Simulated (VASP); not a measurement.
# LiMg in VASP: further runs

Runs on LiMg. Level: r2SCAN. Tasks: single point.

All numbers are computed with VASP 6.6.1; they aren't measurements. Logs are shortened: lines on timing, memory, paths and dates and some standing lists are left out, and cuts for length are marked.

**1. The cell of the first run**

Symmetry: Pm-3m, No. 221, cubic system. The conventional cell has a = 3.432 Å, b = 3.432 Å, c = 3.432 Å, α = 90.00°, β = 90.00°, γ = 90.00°. Li (site symmetry m-3m) has 8 Mg at 2.97 Å and 6 Li at 3.43 Å within 3.9 Å. Within 3.9 Å of Mg (site symmetry m-3m) lie 8 Li at 2.97 Å and 6 Mg at 3.43 Å.

**2. Single point, r2SCAN**

POSCAR reads:

```
LiMg
1.0
    3.4322417298      0.0000000000      0.0000000000
    0.0000000000      3.4322417298      0.0000000000
    0.0000000000      0.0000000000      3.4322417298
Li Mg
1 1
Direct
    0.0000000000      0.0000000000      0.0000000000
    0.5000000000      0.5000000000      0.5000000000
```

INCAR.step1 reads:

```
SYSTEM = LiMg
PREC = Accurate
ENCUT = 520
ISMEAR = -1
SIGMA = 0.05
LREAL = .FALSE.
LASPH = .TRUE.
NELM = 100
NBANDS = 10
GGA = PE
ALGO = Normal
EDIFF = 1E-4
LWAVE = .TRUE.
LCHARG = .FALSE.
```

INCAR.step2 reads:

```
SYSTEM = LiMg
PREC = Accurate
ENCUT = 520
EDIFF = 1E-6
ISMEAR = -1
SIGMA = 0.05
LREAL = .FALSE.
LASPH = .TRUE.
NELM = 100
ALGO = Normal
ISIF = 2
LWAVE = .FALSE.
LCHARG = .FALSE.
METAGGA = R2SCAN
LMIXTAU = .TRUE.
NBANDS = 10
ISTART = 1
```

KPOINTS reads:

```
Automatic mesh
0
G
  12 12 12
  0 0 0
```

Potentials or basis: VASP PAW PBE potentials, release 64 (Li_sv, Mg).

Started as:

```sh
> cat potpaw_PBE.64/Li_sv/POTCAR potpaw_PBE.64/Mg/POTCAR > POTCAR
> cp INCAR.step1 INCAR
> mpirun -np 1 vasp_std > vasp.out
> cp INCAR.step2 INCAR
> mpirun -np 1 vasp_std > vasp.out
```

OUTCAR:

```text
SYSTEM = LiMg
   PREC = Accurate
   ENCUT = 520
   EDIFF = 1E-6
   ISMEAR = -1
   LREAL = .FALSE.
   LASPH = .TRUE.
   NELM = 100
   ISIF = 2
   METAGGA = R2SCAN
   ISTART = 1

 ion  position               nearest neighbor table
   1  0.000  0.000  0.000-   2 2.97   2 2.97   2 2.97   2 2.97   2 2.97   2 2.97   2 2.97   2 2.97

   2  0.500  0.500  0.500-   1 2.97   1 2.97   1 2.97   1 2.97   1 2.97   1 2.97   1 2.97   1 2.97

  LATTYP: Found a simple cubic cell.
 ALAT       =     3.4322417298

  Lattice vectors:

 A1 = (   3.4322417298,   0.0000000000,   0.0000000000)
 A2 = (   0.0000000000,   3.4322417298,   0.0000000000)
 A3 = (   0.0000000000,   0.0000000000,   3.4322417298)

Analysis of symmetry for initial positions (statically):
=====================================================================
 Subroutine PRICEL returns:
 Original cell was already a primitive cell.

 Routine SETGRP: Setting up the symmetry group for a
 simple cubic supercell.

 Subroutine GETGRP returns: Found 48 space group operations
 (whereof 48 operations were pure point group operations)
 out of a pool of 48 trial point group operations.

The static configuration has the point symmetry O_h .

Analysis of symmetry for dynamics (positions and initial velocities):
=====================================================================
 Subroutine PRICEL returns:
 Original cell was already a primitive cell.

 Routine SETGRP: Setting up the symmetry group for a
 simple cubic supercell.

 Subroutine GETGRP returns: Found 48 space group operations
 (whereof 48 operations were pure point group operations)
 out of a pool of 48 trial point group operations.

The dynamic configuration has the point symmetry O_h .

 Subroutine INISYM returns: Found 48 space group operations
 (whereof 48 operations are pure point group operations),
 and found     1 'primitive' translations

----------------------------------------------------------------------------------------

                                     Primitive cell

  volume of cell :      40.4328

  direct lattice vectors                    reciprocal lattice vectors
     3.432241730  0.000000000  0.000000000     0.291354770  0.000000000  0.000000000
     0.000000000  3.432241730  0.000000000     0.000000000  0.291354770  0.000000000
     0.000000000  0.000000000  3.432241730     0.000000000  0.000000000  0.291354770

  length of vectors
     3.432241730  3.432241730  3.432241730     0.291354770  0.291354770  0.291354770

  position of ions in fractional coordinates (direct lattice)
     0.000000000  0.000000000  0.000000000
     0.500000000  0.500000000  0.500000000

  ion indices of the primitive-cell ions
   primitive index   ion index
                 1           1
                 2           2

----------------------------------------------------------------------------------------

 KPOINTS: Automatic mesh

Automatic generation of k-mesh.
 Grid dimensions read from file:
 generate k-points for:   12   12   12

 Generating k-lattice:

  Cartesian coordinates                     Fractional coordinates (reciprocal lattice)
     0.024279564  0.000000000  0.000000000     0.083333333  0.000000000  0.000000000
     0.000000000  0.024279564  0.000000000     0.000000000  0.083333333  0.000000000
     0.000000000  0.000000000  0.024279564     0.000000000  0.000000000  0.083333333

  Length of vectors
     0.024279564  0.024279564  0.024279564

  Shift w.r.t. Gamma in fractional coordinates (k-lattice)
     0.000000000  0.000000000  0.000000000

 Subroutine IBZKPT returns following result:
 ===========================================

 Found     84 irreducible k-points:

 Following reciprocal coordinates:
            Coordinates               Weight
  0.000000  0.000000  0.000000      1.000000
  0.083333  0.000000  0.000000      6.000000
  0.166667  0.000000  0.000000      6.000000
  0.250000  0.000000  0.000000      6.000000
  0.333333  0.000000  0.000000      6.000000
  0.416667  0.000000  0.000000      6.000000
[... 16 lines left out ...]
  0.333333  0.333333  0.000000     12.000000
  0.416667  0.333333  0.000000     24.000000
 [... further k-points ...]
   k-points           NKPTS =     84   k-points in BZ     NKDIM =     84   number of bands    NBANDS=     10
   number of dos      NEDOS =    301   number of ions     NIONS =      2
   total plane-waves  NPLWV =  21952
   dimension x,y,z NGX =    28 NGY =   28 NGZ =   28
   dimension x,y,z NGXF=    56 NGYF=   56 NGZF=   56
   ions per type =               1   1
   NGX,Y,Z   is equivalent  to a cutoff of  13.56, 13.56, 13.56 a.u.
   NGXF,Y,Z  is equivalent  to a cutoff of  27.12, 27.12, 27.12 a.u.
 SYSTEM =  LiMg
   PREC   = accura    normal or accurate (medium, high low for compatibility)
   ISTART =      1    job   : 0-new  1-cont  2-samecut
   ICHARG =      0    charge: 1-file 2-atom 10-const
   ISPIN  =      1    spin polarized calculation?
   LNONCOLLINEAR =      F non collinear calculations
   LSORBIT =      F    spin-orbit coupling
   LASPH  =      T    aspherical Exc in radial PAW
   ENCUT  =  520.0 eV  38.22 Ry    6.18 a.u.   6.38  6.38  6.38*2*pi/ulx,y,z
   NELM   =    100;   NELMIN=  2; NELMDL=  0     # of ELM steps
   EDIFF  = 0.1E-05   stopping-criterion for ELM
   LREAL  =      F    real-space projection
   EDIFFG = 0.1E-04   stopping-criterion for IOM
   NSW    =      0    number of steps for IOM
   IBRION =     -1    ionic relax: 0-MD 1-quasi-New 2-CG
   NFREE  =      0    steps in history (QN), initial steepest desc. (CG)
   ISIF   =      2    stress and relaxation
   ISYM   =      2    0-nonsym 1-usesym 2-fastsym
   POTIM  = 0.5000    time-step for ionic-motion
   TEBEG  =    0.0;   TEEND  =   0.0 temperature during run
   PSTRESS=    0.0 pullay stress
   NELECT =       5.0000    total number of electrons
   NUPDOWN=      -1.0000    fix difference up-down
   EMIN   =  10.00;   EMAX   =-10.00  energy-range for DOS
   EFERMI =   0.00;   METHOD = LEGACY
   ISMEAR =    -1;   SIGMA  =   0.05  broadening in eV -4-tet -1-fermi 0-gaus
   EFERMI_NEDOS =   21; number of points for ismear=-14 and -15
   IALGO  =     38    algorithm
   IMIX   =      4    mixing-type and parameters
     AMIX     =   0.40;   BMIX     =  1.00
     AMIX_MAG =   1.60;   BMIX_MAG =  1.00
  volume/ion in A,a.u.               =      20.22       136.43
  Fermi-wavevector in a.u.,A,eV,Ry     =   0.815618  1.541295  9.051047  0.665233
  Thomas-Fermi vector in A             =   1.925739
   LORBIT       =      0    0 simple, 1 ext, 2 COOP (PROOUT), +10 PAW based schemes
   METAGGA = R2SCAN    functional components
   LHFCALC =     F    Hartree Fock is set to
   AEXX    =    0.0000 exact exchange contribution
   IVDW    =     0    specifies the selected vdW correction
   LEPSILON=     F    determine dielectric tensor
   LRPA    =     F    only Hartree local field effects (RPA)
 non-spin polarized calculation
  energy-cutoff  :      520.00
  volume of cell :       40.43
 maximum number of plane-waves:      1108
 NGX is ok and might be reduce to    28
   NGX = 13   NGY = 13   NGZ = 13

 number of electron       5.0000000 magnetization

 Free energy of the ion-electron system (eV)
  ---------------------------------------------------
  ext. energy  EPLUGINS =         0.00000000
  ---------------------------------------------------
  free energy    TOTEN  =        -6.64801403 eV

  energy without entropy =       -6.64208677  energy(sigma->0) =       -6.64505040

 E-fermi :   1.7612     XC(G=0):  -8.5518

 val. band max:        1.7228044995   @ k =   0.5000   0.3333   0.3333
 cond. band min:       1.8543990134   @ k =   0.3333   0.3333   0.0000
 fundamental gap:      0.1315945138
 Fermi energy:         1.7612182498

 k-point     1 :       0.0000    0.0000    0.0000
  band No.  band energies     occupation
      1     -45.8176      2.00000
      2      -4.1511      2.00000
      3       7.2810      0.00000
      4       7.2810      0.00000
      5       7.2810      0.00000
      6       7.9693      0.00000
      7       7.9693      0.00000
      8      14.5218      0.00000
      9      19.1933      0.00000
     10      19.1933      0.00000

 k-point     2 :       0.0833    0.0000    0.0000
  band No.  band energies     occupation
      1     -45.8175      2.00000
      2      -4.0677      2.00000
      3       5.8484      0.00000
      4       7.3661      0.00000
      5       7.3661      0.00000
      6       8.0610      0.00000
      7       9.4335      0.00000
      8      14.6345      0.00000
      9      17.6369      0.00000
     10      17.6369      0.00000

 k-point     3 :       0.1667    0.0000    0.0000
  band No.  band energies     occupation
      1     -45.8173      2.00000
      2      -3.8183      2.00000
      3       4.2208      0.00000
      4       7.6217      0.00000
      5       7.6217      0.00000
      6       8.3346      0.00000
      7      11.0726      0.00000
      8      15.0130      0.00000
      9      15.9553      0.00000
     10      15.9553      0.00000

 k-point     4 :       0.2500    0.0000    0.0000
  band No.  band energies     occupation
      1     -45.8168      2.00000
      2      -3.4067      2.00000
      3       2.7149      0.00000
      4       8.0458      0.00000
      5       8.0458      0.00000
      6       8.7854      0.00000
      7      12.3386      0.00000
      8      14.3672      0.00000
      9      14.3672      0.00000
     10      15.5938      0.00000
[... 222 lines left out ...]
 k-point    22 :       0.5000    0.2500    0.0000
  band No.  band energies     occupation
      1     -45.8148      2.00000
      2      -0.8717      2.00000
      3       0.1592      2.00000
      4       5.7987      0.00000
      5       6.3744      0.00000
      6      10.7127      0.00000
      7      11.7144      0.00000
      8      12.8279      0.00000
      9      14.4280      0.00000
     10      17.4482      0.00000

 k-point    23 :       0.3333    0.3333    0.0000
  band No.  band energies     occupation
      1     -45.8149      2.00000
      2      -1.5045      2.00000
      3       1.8544      0.26856
      4       3.7403      0.00000
      5       7.0688      0.00000
      6      10.0093      0.00000
      7      12.5604      0.00000
      8      14.0840      0.00000
      9      14.5420      0.00000
     10      15.0452      0.00000

 k-point    24 :       0.4167    0.3333    0.0000
  band No.  band energies     occupation
      1     -45.8145      2.00000
      2      -0.7982      2.00000
      3       1.1809      1.99998
      4       3.9021      0.00000
      5       5.9065      0.00000
      6      10.7505      0.00000
      7      13.0344      0.00000
      8      13.1150      0.00000
      9      14.7135      0.00000
     10      15.0992      0.00000

 [... further k-points ...]

------------------------ aborting loop because EDIFF is reached ----------------------------------------

  FORCE on cell =-STRESS in cart. coord.  units (eV):
  Direction    XX          YY          ZZ          XY          YZ          ZX
  --------------------------------------------------------------------------------------
  -------------------------------------------------------------------------------------
  Total       -0.0536780     -0.0536780     -0.0536780     -0.0000000     -0.0000000     -0.0000000
  in kB       -2.1270288     -2.1270288     -2.1270288     -0.0000000     -0.0000000     -0.0000000
  external PRESSURE =      -2.1270288 kB  Pullay stress =       0.0000000 kB

 VOLUME and BASIS-vectors are now :
 -----------------------------------------------------------------------------
  energy-cutoff  :      520.00
  volume of cell :       40.43
      direct lattice vectors                 reciprocal lattice vectors
     3.432241730  0.000000000  0.000000000     0.291354770  0.000000000  0.000000000
     0.000000000  3.432241730  0.000000000     0.000000000  0.291354770  0.000000000
     0.000000000  0.000000000  3.432241730     0.000000000  0.000000000  0.291354770

 POSITION                                       TOTAL-FORCE (eV/Angst)
 -----------------------------------------------------------------------------------
      0.00000      0.00000      0.00000         0.000000      0.000000      0.000000
      1.71612      1.71612      1.71612         0.000000      0.000000      0.000000
 -----------------------------------------------------------------------------------
    total drift:                               -0.000000     -0.000000     -0.000000

  FREE ENERGIE OF THE ION-ELECTRON SYSTEM (eV)
  ---------------------------------------------------
  free  energy   TOTEN  =        -6.6480140349 eV

  energy  without entropy=       -6.6420867717  energy(sigma->0) =       -6.64505040
```

It took 99 s on 1 thread of AMD EPYC 7R43 (Zen 3), shared host; peak memory 0.15 GiB.

Results:

```
Free energy            : -6.6480 eV
Band gap on the k mesh : zero (an odd number of electrons rules out a gap without spin polarisation)
```

Caveat: the cutoff is under 1.25 times the usual one of these potentials, so pressure, stress and relaxed cells hold a basis-set (Pulay) error; the PAW data sets were made with another functional, which shifts forces and pressure a little.

**3. Single point, r2SCAN**

This run uses another cell than the first one, of 10.38 Å³/atom.

POSCAR reads:

```
LiMg
1.0
    2.7480357059      0.0000000000      0.0000000000
    0.0000000000      2.7480357059      0.0000000000
    0.0000000000      0.0000000000      2.7502029410
Li Mg
1 1
Direct
    0.0000000000      0.0000000000      0.0000000000
    0.5000000000      0.5000000000      0.5000000000
```

INCAR.step1 reads:

```
PREC     = Accurate       # precision mode
ENCUT    = 520            # plane-wave cutoff, eV
ISMEAR   = -1             # smearing method
SIGMA    = 0.05           # smearing width, eV
LREAL    = False          # projectors in reciprocal space
LASPH    = True           # aspherical terms in the spheres
NELM     = 100            # most SCF steps
NBANDS   = 10             # bands
GGA      = PE             # functional
ALGO     = Normal         # electronic algorithm
EDIFF    = 1E-4           # SCF threshold, eV
LWAVE    = True           # write WAVECAR
LCHARG   = False          # write CHGCAR
```

INCAR.step2 reads:

```
PREC     = Accurate       # precision mode
ENCUT    = 520            # plane-wave cutoff, eV
EDIFF    = 1E-6           # SCF threshold, eV
ISMEAR   = -1             # smearing method
SIGMA    = 0.05           # smearing width, eV
LREAL    = False          # projectors in reciprocal space
LASPH    = True           # aspherical terms in the spheres
NELM     = 100            # most SCF steps
ALGO     = Normal         # electronic algorithm
ISIF     = 2              # what is computed and relaxed
LWAVE    = False          # write WAVECAR
LCHARG   = False          # write CHGCAR
METAGGA  = R2SCAN         # meta-GGA
LMIXTAU  = True         
NBANDS   = 10             # bands
ISTART   = 1
```

KPOINTS reads:

```
Automatic mesh
0
Gamma
  13 13 10
```

Potentials or basis: VASP PAW PBE potentials, release 64 (Li_sv, Mg).

Started as:

```sh
> cat potpaw_PBE.64/Li_sv/POTCAR potpaw_PBE.64/Mg/POTCAR > POTCAR
> cp INCAR.step1 INCAR
> mpirun -np 1 vasp_std > vasp.out
> cp INCAR.step2 INCAR
> mpirun -np 1 vasp_std > vasp.out
```

Run time: 99 s. Hardware: 1 thread of AMD EPYC 7R43 (Zen 3), shared host; peak memory 0.12 GiB.

The run converged. Its results:

| Quantity | Value |
| --- | --- |
| Free energy | -4.4710 eV |
| Band gap on the k mesh | zero (an odd number of electrons rules out a gap without spin polarisation) |

Levels at points of the mesh, in eV from the Fermi level:
| k point | band 1 | band 2 | band 3 | band 4 | band 5 | band 6 | band 7 | band 8 |
| --- | --- | --- | --- | --- | --- | --- | --- | --- |
| (0.00, 0.00, 0.00) | -47.18 | -7.75 | 7.94 | 7.95 | 8.72 | 8.75 | 8.75 | 24.98 |
| (0.00, 0.00, 0.50) | -47.15 | -4.70 | -2.46 | 11.46 | 11.46 | 11.95 | 14.75 | 15.55 |

Caveat: the cutoff is under 1.25 times the usual one of these potentials, so pressure, stress and relaxed cells hold a basis-set (Pulay) error; the PAW data sets were made with another functional, which shifts forces and pressure a little.

(Continued in part 2 of 2.)
